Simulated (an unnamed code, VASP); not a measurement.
**Cross-check of MoSeS between VASP and the unnamed code**

One calculation is typed for both programs; each brings its own data sets. How far apart do they land? Of the first pair: The structure shown is the start of the unnamed-code relaxation below; VASP solves that cell, so the two are compared at the walk's first step.

Program: the unnamed code. Level of theory: plane waves, with VASP 6.6.1 beside it; PBEsol. Results are calculated unless marked as measured.

## Step 1: Set-up

The cell holds 3 atoms: 1 Mo, 1 S and 1 Se. Its edges and angles: a = 3.363 Å, b = 3.244 Å, c = 30.400 Å, α = 90.0°, β = 90.0°, γ = 121.2°. Vacuum lies along c.

## Step 2: unnamed code: relaxation, PBEsol

The unnamed code runs on its PAW soft_1 files.

The two programs are compared at the cell with which this relaxation starts, whose forces are those of its first step.

The input, input.yaml:

```yaml
crystal:
  lattice:
    - [3.3632635976, 0.0, 0.0]
    - [-1.6816317988, 2.773973062, 0.0]
    - [0.0, 0.0, 30.4]
  atoms:
    - { symbol: Mo, position: [0.3316066283, 0.6632132566, 0.3297328907] }
    - { symbol: S, position: [0.6676021276, 0.3352042552, 0.3791550298] }
    - { symbol: Se, position: [0.6674579108, 0.3349158216, 0.274664711] }
  periodic: [true, true, false]
kpoints:
  mp_grid: { grid: [12, 12, 1] }
hamiltonian:
  xc: pbesol
  pseudopotentials: { kind: paw, paw: { folder: soft_1 }, xc_functional: pbe }
scf:
  occupations: { method: fixed }
output:
  forces: true
  stress: true
  eigenvalues: true
relax:
  adjacent_minimum: "off"
  f_tol: 0.001
  max_steps: 60
```

The run is started by

```console
dft run input.yaml --threads 4 --pin off --max-ram 16384MiB --backend cpu --events-out ev --progress --plain --runs-dir out
```

Numbers of over 12 decimals in the logs are rounded to 6 here.

What it wrote:

```text
Warning: output.stress: scf.convergence.dr2_threshold = 1e-9 eV (the default of a walk held to its f_tol) is looser than the 3e-10 eV advised for a printed stress (1e-10 eV for each atom of the cell: 3). What an SCF threshold leaves in a stress goes as its square root, and in the free energy as the threshold itself, and one threshold admits the most on a small cell: [figures from the program's tests cut] Every solve  [...]
Engine: dft, aarch64-unknown-linux-gnu
Pseudopotentials: kind: paw
Pseudopotential: Mo, paw, valence charge 14, recommended cutoff 420 eV (normal), soft_1/Mo.paw
Pseudopotential: S, paw, valence charge 6, recommended cutoff 420 eV (normal), soft_1/S.paw
Pseudopotential: Se, paw, valence charge 16, recommended cutoff 420 eV (normal), soft_1/Se.paw
Functional definition: PBEsol
  exchange = pbesol_x
  correlation = pbesol_c
Crystal: 3 atoms, lattice volume = 283.620 Å³
Basis set: ecut = 420 eV, 5637 PW (Γ), exchange–correlation on 48×48×432 points (8 copies of the dense FFT grid, shifted against one another)
Bands: 22, of which v1, the nominal top of the filled ones, is band 18 counted from 1 (17 counted from 0)
Symmetry: 2 space group operations
Space group: Cm (ITA 8), of the structure as read, at distance tolerance 6.6e-5 Å
k-points: 43 of 144 (time reversal used)
Non-local potential: Mo, projectors of the file, l = 0: 3, l = 1: 2, l = 2: 2, l = 3: 1
Non-local potential: S, projectors of the file, l = 0: 2, l = 1: 2, l = 2: 1
Non-local potential: Se, projectors of the file, l = 0: 2, l = 1: 2, l = 2: 3, l = 3: 1
PAW form: soft (Blöchl's): semilocal exchange-correlation on the pseudo side does not see the compensation charge
PAW frozen core: Mo, regenerated for the run's functional, and the local potential with it (the file was generated under x = pbe(κ = 0.804, μ = 0.219515), c = pbe(β = 0.066725))
PAW frozen core: S, regenerated for the run's functional, and the local potential with it (the file was generated under x = pbe(κ = 0.804, μ = 0.219515), c = pbe(β = 0.066725))
PAW frozen core: Se, regenerated for the run's functional, and the local potential with it (the file was generated under x = pbe(κ = 0.804, μ = 0.219515), c = pbe(β = 0.066725))
PAW one-centre angular grid: Mo, 590 points (default); XC on 64 Gauss nodes
PAW one-centre angular grid: S, 110 points (default); XC on 64 Gauss nodes
PAW one-centre angular grid: Se, 590 points (default); XC on 64 Gauss nodes
Initial density: superposition of atomic densities (neutral atoms: chi_scale 0, normalization atom)
Initial wavefunctions: pseudopotential atomic-orbital guess
Functional: x = pbesol(κ = 0.804, μ = 0.123457), c = pbesol(β = 0.046)
SCF iter   1: F=—  HF=-11210.349084 eV  |F-HF|=—  |Δ(HF+E_count)|=         —  Δρ=3.62e-2  dr2=5.79e0  ethr=3.10e-3  ⟨swp⟩=7.7  Hψ=5561  notcnv=0  defer=71
preconditioner: auto → Resta (q_TF=auto, 1.934 Å⁻¹)  ε∞=2.2  [insulator: Δε(μ)=1.492 eV  Ē_g=8.578 eV  n_scr=18 (ndim 8)  ℏωp=9.4 eV  f_vac=0.764  ε∞_Penn≈2.2  vacuum switching on, ρ_ref=5.3e-3 e/Å³]
SCF iter   2: F=—  HF=-11209.919245 eV  |F-HF|=—  |Δ(HF+E_count)|=   4.30e-1  Δρ=2.86e-2  dr2=6.97e0  ethr=3.10e-3  ⟨swp⟩=5.0  Hψ=3056  notcnv=0  defer=83
SCF iter   3: F=—  HF=-11209.078655 eV  |F-HF|=—  |Δ(HF+E_count)|=   8.41e-1  Δρ=1.05e-2  dr2=3.20e-1  ethr=3.10e-3  ⟨swp⟩=5.2  Hψ=2797  notcnv=0  defer=81
SCF iter   4: F=—  HF=-11209.012008 eV  |F-HF|=—  |Δ(HF+E_count)|=   6.66e-2  Δρ=2.95e-3  dr2=7.67e-2  ethr=8.88e-4  ⟨swp⟩=3.3  Hψ=1927  notcnv=0  defer=86
SCF iter   5: F=—  HF=-11209.011482 eV  |F-HF|=—  |Δ(HF+E_count)|=   5.26e-4  Δρ=1.86e-3  dr2=7.09e-2  ethr=2.13e-4  ⟨swp⟩=4.1  Hψ=1595  notcnv=0  defer=86
SCF iter   6: F=—  HF=-11209.005962 eV  |F-HF|=—  |Δ(HF+E_count)|=   5.52e-3  Δρ=8.02e-4  dr2=1.30e-2  ethr=1.97e-4  ⟨swp⟩=2.0  Hψ=1091  notcnv=0  defer=85
SCF iter   7: F=—  HF=-11209.005474 eV  |F-HF|=—  |Δ(HF+E_count)|=   4.88e-4  Δρ=1.41e-4  dr2=9.48e-5  ethr=3.60e-5  ⟨swp⟩=3.3  Hψ=1417  notcnv=0  defer=86
[...]
SCF iter  12: F=-11209.005597 eV  HF=-11209.005597 eV  |F-HF|=4.91e-8  |Δ(HF+E_count)|=   4.90e-7  Δρ=5.05e-6  dr2=6.52e-8  ethr=2.78e-10  ⟨swp⟩=15.5  Hψ=8669  notcnv=0
SCF 1 converged in 12 iterations: F = -11209.005597 eV  dr2 = 6.52e-8
  greatest PAW one-centre occupation: 1.000 electrons in one spin orbital (limit 2), on the Se atom at site 2 (counted from 0), in its partial waves of l = 2
relax step   1: F+E_penalty+E_count = -11209.00559650 eV  Δ(F+E_penalty+E_count) = +0.000e0 eV  max|allowed force component| = 9.707e-2 eV/Å  Δτ_max = 0.0000 Å  (12 SCF iters, dr2 threshold 1.00e-7 eV, accepted)
[...]
relax step   2: F+E_penalty+E_count = -11209.00574794 eV  Δ(F+E_penalty+E_count) = -1.514e-4 eV  max|allowed force component| = 1.092e-1 eV/Å  Δτ_max = 0.0115 Å  (6 SCF iters, dr2 threshold 5.89e-7 eV, accepted)
[...]
relax step   3: F+E_penalty+E_count = -11209.00623997 eV  Δ(F+E_penalty+E_count) = -4.920e-4 eV  max|allowed force component| = 5.530e-3 eV/Å  Δτ_max = 0.0056 Å  (6 SCF iters, dr2 threshold 7.46e-7 eV, accepted)
[...]
relax step   4: F+E_penalty+E_count = -11209.00624074 eV  Δ(F+E_penalty+E_count) = -7.682e-7 eV  max|allowed force component| = 5.225e-3 eV/Å  Δτ_max = 0.0007 Å  (6 SCF iters, accepted)
[...]
relax step   5: F+E_penalty+E_count = -11209.00624188 eV  Δ(F+E_penalty+E_count) = -1.143e-6 eV  max|allowed force component| = 2.702e-5 eV/Å  Δτ_max = 0.0003 Å  (4 SCF iters, dr2 threshold 1.71e-9 eV, accepted)
[...]
relax step   6: F+E_penalty+E_count = -11209.00624188 eV  Δ(F+E_penalty+E_count) = -4.657e-10 eV  max|allowed force component| = 2.508e-5 eV/Å  Δτ_max = 0.0000 Å  (3 SCF iters, accepted)
SCF converged after 3 iterations
Free energy (F): -11209.006242 eV
Harris-Foulkes:  -11209.006242 eV  (|F-HF|=2.00e-10)
Internal energy: -11209.006242 eV  (E = F + TS)
E sigma→0 (E₀):  -11209.006242 eV
Fermi energy:    -5.581981 eV
--- Per-component energies (eV) ---
  E_band       = -1100.364531
  E_kinetic    = 637.679117
  E_local      = -80889.799480  (includes V_loc(G=0)·N_el)
  E_nonlocal   = -167.912649
  E_hartree    = 40035.405190
  E_xc         = -347.477136
  E_vxc        = -391.681434  (∫ρ·V_xc dr)
  E_paw        = -5832.703715  (= ΣΔE_a)
  E_vpaw       = -359.459241  (= ΣTr[D̂ρ^β])
  E_aug_tail   = -0.000325  (compensation charges beyond the density's cutoff)
  E_ewald      = 35354.523056
  E_core_change = 1.279701  (= ΣΔE_core)
  E_smearing   = -0.000000  (= −TS)
  E_closure    = 0.000000  (closes the sum)
  Σ components = -11209.006242   (vs F -11209.006242, Δ=0.00e0)
--- Forces (eV/Å), atoms counted from 1 ---
  atom   1  Mo     0.00000000     0.00000790    -0.00002332
  atom   2  S      0.00000000    -0.00002501     0.00002247
  atom   3  Se     0.00000000     0.00001731    -0.00000288
  max |Σ_I F_I| component: 3.73e-6 eV/Å
--- 2D stress c σ (N/m, compression-positive) ---
       -5.311006       0.000000       0.000000
        0.000000      -1.509090       0.000000
        0.000000       0.000000       0.000000
  P = ½ c Tr σ = -3.4100 N/m
--- Band table (eV; the first three rows and the last of 43) ---
  k-point 0: bands = [... 14 lower, -7.4719, -7.2402, -6.9222, -5.5820, -3.0957, -2.8628, -2.8204, -2.4229]
  k-point 1: bands = [... 14 lower, -7.7442, -7.3957, -6.7628, -5.6234, -3.0996, -3.0099, -2.8702, -2.7671]
  k-point 2: bands = [... 14 lower, -8.3013, -7.6825, -6.7295, -5.8356, -3.4808, -3.3107, -3.1328, -2.4938]
  k-point 42: bands = [... 14 lower, -8.7646, -8.6912, -7.3153, -6.1134, -3.9582, -3.3779, -2.6565, -1.4539]
--- Relaxed structure (6 steps of the walk, 6 accepted, 0 SCFs on fresh bases) ---
  F+E_penalty+E_count = -11209.00624188 eV   max|allowed force component| = 2.508e-5 eV/Å
  cell:  # Å, volume = 283.6199 Å³
    - [3.3632635976, 0.0, 0.0]
    - [-1.6816317988, 2.773973062, 0.0]
    - [0.0, 0.0, 30.4]
  atoms:
    - { symbol: Mo, position: [0.331170, 0.662341, 0.329732] }
    - { symbol: S, position: [0.667831, 0.335662, 0.378973] }
    - { symbol: Se, position: [0.667665, 0.335331, 0.274848] }
```

Elapsed: 49 s, on 4 threads of Arm Neoverse V1, shared host; peak memory 0.71 GiB.

## Step 3: VASP: single point, PBEsol, start cell, pair 1

The same cell, functional and mesh now go to VASP, with its own data sets.

Lines of VASP's logs that name or quote its potential files are left out.

The input, INCAR:

```
SYSTEM = MoSeS
PREC = Accurate
ENCUT = 400
EDIFF = 1E-06
NELM = 120
ISMEAR = 0
SIGMA = 0.01
LREAL = .FALSE.
ALGO = Normal
GGA = PS
NBANDS = 19
LASPH = .TRUE.
LORBIT = 11
LWAVE = .FALSE.
LCHARG = .FALSE.
ISIF = 2
LDIPOL = .TRUE.
IDIPOL = 3
DIPOL = 0.5 0.5 0.328
LVHAR = .TRUE.
GGA_COMPAT = .FALSE.
EFERMI = MIDGAP
NELMDL = -8
```

The input, POSCAR:

```
MoSeS
1.0
    3.3632635976      0.0000000000      0.0000000000
   -1.6816317988      2.7739730620      0.0000000000
    0.0000000000      0.0000000000     30.4000000000
Mo S Se
1 1 1
Direct
    0.3316066809      0.6632133618      0.3297328947
    0.6676022043      0.3352044087      0.3791550329
    0.6674578266      0.3349156532      0.2746647039
```

The input, KPOINTS:

```
Automatic mesh
0
Gamma
12 12 1
0 0 0
```

PAW data sets: Mo_sv, S and Se (PBE family, release 64).

The run is started by

```console
mpirun -np 1 vasp_std
```

What it wrote:

```text
[banner, memory and clock lines left out]
running    1 mpi-ranks, on    1 nodes
 distrk:  each k-point on    1 cores,    1 groups
 distr:  one band on    1 cores,    1 groups

 POSCAR found type information on POSCAR MoS Se
 POSCAR found :  3 types and       3 ions
|                                                                             |
|               ----> ADVICE to this user running VASP <----                  |
|                                                                             |
|     You enforced a specific xc type in the INCAR file but a different       |
|     [... a line on the potential file left out ...]
|     I HOPE YOU KNOW WHAT YOU ARE DOING!                                     |
|                                                                             |

 LDA part: xc-table for (Slater+PW92), standard interpolation
 POSCAR, INCAR and KPOINTS ok, starting setup
 FFT: planning ... GRIDC
 FFT: planning ... GRID_SOFT
 FFT: planning ... GRID
 WAVECAR not read
 entering main loop
       N       E                     dE             d eps       ncg     rms          rms(c)
DAV:   1     0.130460639866E+03    0.13046E+03   -0.11507E+04  2322   0.825E+02
DAV:   2    -0.112082105170E+02   -0.14167E+03   -0.13821E+03  2247   0.192E+02
DAV:   3    -0.236271898744E+02   -0.12419E+02   -0.12368E+02  2289   0.525E+01
DAV:   4    -0.237691543994E+02   -0.14196E+00   -0.14144E+00  2111   0.631E+00
DAV:   5    -0.237718745420E+02   -0.27201E-02   -0.27194E-02  2137   0.858E-01
DAV:   6    -0.237719749107E+02   -0.10037E-03   -0.10037E-03  2176   0.151E-01
DAV:   7    -0.237719788887E+02   -0.39781E-05   -0.39778E-05  2214   0.270E-02
DAV:   8    -0.237719790935E+02   -0.20473E-06   -0.20459E-06  2079   0.572E-03    0.209E+01
DAV:   9    -0.228150247646E+02    0.95695E+00   -0.10468E+01  1738   0.196E+01    0.701E+00
DAV:  10    -0.226337317663E+02    0.18129E+00   -0.57677E+00  1790   0.134E+01    0.543E+00
DAV:  11    -0.224083069174E+02    0.22542E+00   -0.12433E+00  1759   0.651E+00    0.124E+00
DAV:  12    -0.224059091676E+02    0.23977E-02   -0.48308E-02  2027   0.138E+00    0.678E-01
DAV:  13    -0.224031213736E+02    0.27878E-02   -0.12618E-02  1898   0.768E-01    0.180E-01
DAV:  14    -0.224028370678E+02    0.28431E-03   -0.15806E-03  2124   0.235E-01    0.707E-02
[...]
DAV:  20    -0.224032851365E+02   -0.72133E-04   -0.71553E-06  1942   0.117E-02    0.331E-03
DAV:  21    -0.224033053363E+02   -0.20200E-04   -0.51874E-07  1643   0.349E-03    0.181E-03
DAV:  22    -0.224033320044E+02   -0.26668E-04   -0.90372E-07  1726   0.351E-03    0.130E-03
DAV:  23    -0.224033411371E+02   -0.91327E-05   -0.22560E-07  1627   0.168E-03    0.517E-04
DAV:  24    -0.224033456070E+02   -0.44699E-05   -0.83128E-08  1407   0.842E-04    0.290E-04
DAV:  25    -0.224033496624E+02   -0.40553E-05   -0.10961E-07  1352   0.938E-04    0.276E-04
DAV:  26    -0.224033512519E+02   -0.15895E-05   -0.32613E-08  1219   0.506E-04    0.137E-04
DAV:  27    -0.224033519619E+02   -0.71003E-06   -0.69177E-09  1096   0.302E-04
   1 F= -.22403352E+02 E0= -.22403352E+02  d E =0.000000E+00
```

Parts of OUTCAR (step 3):

```text
ion  position               nearest neighbor table
   1  0.332  0.663  0.330-   2 2.39   2 2.43   2 2.43   3 2.50   3 2.54   3 2.54
   2  0.668  0.335  0.379-   1 2.39   1 2.43   1 2.43
   3  0.667  0.335  0.275-   1 2.50   1 2.54   1 2.54

  LATTYP: Found a base centered orthorhombic cell.
 ALAT       =     3.3632635976
 B/A-ratio  =     1.6495721977
 C/A-ratio  =     9.0388395431

 Subroutine GETGRP returns: Found  2 space group operations
 (whereof  2 operations were pure point group operations)

The static configuration has the point symmetry C_1h.

 Found     43 irreducible k-points:

   k-points           NKPTS =     43   k-points in BZ     NKDIM =     43   number of bands    NBANDS=     19

   dimension x,y,z NGX =    24 NGY =   24 NGZ =  200
   dimension x,y,z NGXF=    48 NGYF=   48 NGZF=  400

   ENCUT  =  400.0 eV  29.40 Ry    5.42 a.u.   5.48  5.29 49.57*2*pi/ulx,y,z

   NELECT =      26.0000    total number of electrons

 k-points in reciprocal lattice and weights: Automatic mesh
   0.00000000  0.00000000  0.00000000       0.007
   0.08333333 -0.00000000  0.00000000       0.028
   0.16666667  0.00000000  0.00000000       0.028
   0.25000000  0.00000000  0.00000000       0.028
   0.33333333 -0.00000000  0.00000000       0.028
   0.41666667  0.00000000  0.00000000       0.028
   0.50000000  0.00000000  0.00000000       0.014
   0.00000000  0.08333333  0.00000000       0.014
   0.08333333  0.08333333  0.00000000       0.028
[...]
0.16666667  0.41666667  0.00000000       0.014
   0.00000000  0.50000000  0.00000000       0.007

 dipolmoment           0.000000      0.000000      0.035333 electrons x Angstroem

 average (electrostatic) potential at core
       1 -84.6302       2 -94.4947       3 -61.1857

 E-fermi :  -2.5366

 k-point     1 :       0.0000    0.0000    0.0000
  band No.  band energies     occupation
    ...
      9      -5.6699      2.00000
     10      -5.0485      2.00000
     11      -4.7681      2.00000
     12      -4.4745      2.00000
     13      -3.1668      2.00000
     14      -0.6782      0.00000
     15      -0.4130      0.00000
     16      -0.3799      0.00000
     17       0.0069      0.00000
     18       1.5902      0.00000
    ...

 k-point     2 :       0.0833   -0.0000    0.0000
  band No.  band energies     occupation
    ...
      9      -5.6635      2.00000
     10      -5.4133      2.00000
     11      -4.6962      2.00000
     12      -4.4388      2.00000
     13      -3.2287      2.00000
     14      -0.7858      0.00000
     15      -0.6659      0.00000
     16      -0.3344      0.00000
     17      -0.1527      0.00000
     18       1.7857      0.00000
    ...

 k-point     3 :       0.1667    0.0000    0.0000
  band No.  band energies     occupation
    ...
      9      -6.0070      2.00000
     10      -5.5598      2.00000
     11      -4.8918      2.00000
     12      -4.4012      2.00000
     13      -3.4894      2.00000
     14      -1.2068      0.00000
     15      -0.7910      0.00000
     16      -0.5404      0.00000
     17       0.0658      0.00000
     18       2.1900      0.00000
    ...

  Total       -3.2660491     -0.9877716     -0.3281743      0.0000000     -0.0043473      0.0000000
  in kB      -18.4500082     -5.5799509     -1.8538665      0.0000000     -0.0245579      0.0000000
  external PRESSURE =      -8.6279419 kB  Pullay stress =       0.0000000 kB

  energy-cutoff  :      400.00
  volume of cell :      283.62
      direct lattice vectors                 reciprocal lattice vectors
     3.363263598  0.000000000  0.000000000     0.297330248  0.180246884  0.000000000
    -1.681631799  2.773973062  0.000000000     0.000000000  0.360493767  0.000000000
     0.000000000  0.000000000 30.400000000     0.000000000  0.000000000  0.032894737

 POSITION                                       TOTAL-FORCE (eV/Angst)
 -----------------------------------------------------------------------------------
      0.00000      1.83974     10.02388         0.000000     -0.063005      0.040521
      1.68163      0.92985     11.52631        -0.000000      0.031823     -0.088702
      1.68163      0.92905      8.34981        -0.000000      0.031183      0.048180
 -----------------------------------------------------------------------------------
    total drift:                                0.000000     -0.000165      0.000600

  FREE ENERGIE OF THE ION-ELECTRON SYSTEM (eV)
  ---------------------------------------------------
  free  energy   TOTEN  =       -22.4033519619 eV

  energy  without entropy=      -22.4033519619  energy(sigma->0) =      -22.40335196

 vacuum level on the upper side and lower side of the slab         2.765         2.080

 total charge
# of ion       s       p       d       tot
------------------------------------------
    1        2.282   6.196   3.934  12.412
    2        1.353   2.313   0.000   3.667
    3        1.480   2.323   0.063   3.865
--------------------------------------------------
tot          5.115  10.833   3.997  19.944

[... 3 further parts left out ...]
```

The run ends at a pressure of -0.86 GPa, with forces up to 0.094 eV/Å.

(Part 1 of 2 ends here.)

[Lines on the potential files, build, host, timing and source positions are cut from VASP's logs without a mark.]

[Logs are printed without paths, hosts, clocks, repeated set-up lines and the standing remarks that a program may print on its own settings, such as how far it seeks lower states.]

[Hosts, paths, dates, database ids (printed as entryN), source tags and the programs' standing remarks are cut or masked in the printed files.]

[VASP runs that did not converge can be left out without a line of their own.]
